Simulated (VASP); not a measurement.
A convergence study with VASP on Pb (fcc): a few settings are varied, all else stays as given below, so the limit is that of these other settings. The cell's lengths are 1 % over those of the tabulated start, so it is off equilibrium.

```xyz
1
Lattice="0.0000 2.4998 2.4998 2.4998 0.0000 2.4998 2.4998 2.4998 0.0000" Properties=species:S:1:pos:R:3 pbc="T T T"
Pb     0.0000     0.0000     0.0000
```

Method: PBE GGA, VASP's PBE PAW potentials (set 64) (plane waves; VASP). The last row used: LREAL = Auto, 600 eV cut-off, 10×10×10 Γ-centred mesh, first-order Methfessel-Paxton smearing of 0.10 eV, potentials Pb_d.

Unless said otherwise, spin-orbit coupling is left out, though it shifts the bands of the heavy elements here.

```json
[
 {"setting": "ENCUT = 300, LREAL = .FALSE., PREC = Normal", "E (eV/atom)": "-3.5572", "pressure (GPa)": "0.12", "plane waves": "377"},
 {"setting": "ENCUT = 400, LREAL = .FALSE., PREC = Normal", "E (eV/atom)": "-3.5578", "pressure (GPa)": "0.71", "plane waves": "588"},
 {"setting": "ENCUT = 500, LREAL = .FALSE., PREC = Normal", "E (eV/atom)": "-3.5578", "pressure (GPa)": "0.73", "plane waves": "821"},
 {"setting": "ENCUT = 600, LREAL = .FALSE., PREC = Normal", "E (eV/atom)": "-3.5578", "pressure (GPa)": "0.78", "plane waves": "1056"},
 {"setting": "ENCUT = 500, LREAL = .FALSE., PREC = Accurate", "E (eV/atom)": "-3.5578", "pressure (GPa)": "0.73", "plane waves": "821"},
 {"setting": "ENCUT = 600, LREAL = .FALSE., PREC = Accurate", "E (eV/atom)": "-3.5578", "pressure (GPa)": "0.78", "plane waves": "1056"},
 {"setting": "ENCUT = 300, LREAL = Auto, PREC = Normal", "E (eV/atom)": "-3.5562", "pressure (GPa)": "0.26", "plane waves": "377"},
 {"setting": "ENCUT = 400, LREAL = Auto, PREC = Normal", "E (eV/atom)": "-3.5593", "pressure (GPa)": "0.90", "plane waves": "588"},
 {"setting": "ENCUT = 500, LREAL = Auto, PREC = Normal", "E (eV/atom)": "-3.5585", "pressure (GPa)": "0.83", "plane waves": "821"},
 {"setting": "ENCUT = 600, LREAL = Auto, PREC = Normal", "E (eV/atom)": "-3.5605", "pressure (GPa)": "1.05", "plane waves": "1056"},
 {"setting": "ENCUT = 300, LREAL = Auto, PREC = Accurate", "E (eV/atom)": "-3.5581", "pressure (GPa)": "0.12", "plane waves": "377"},
 {"setting": "ENCUT = 400, LREAL = Auto, PREC = Accurate", "E (eV/atom)": "-3.5572", "pressure (GPa)": "[?]", "plane waves": "588"},
 {"setting": "ENCUT = 500, LREAL = Auto, PREC = Accurate", "E (eV/atom)": "-3.5585", "pressure (GPa)": "0.67", "plane waves": "821"},
 {"setting": "ENCUT = 600, LREAL = Auto, PREC = Accurate", "E (eV/atom)": "-3.5586", "pressure (GPa)": "0.67", "plane waves": "1056"}
]
```

Task: What belongs in the gap, roughly?

Result: 
- ENCUT = 400, LREAL = Auto, PREC = Accurate, pressure (GPa): 0.72

With LREAL = Auto and PREC = Normal, energy and pressure scatter with the cutoff instead of settling: that is the error of the real-space projection, not a trend of the basis.

Left out are rungs that failed or repeat a setting and relaxations that didn't move; long series are thinned to 24 rows.

The compound is Pb in the fcc structure. The cell was not relaxed at this level.
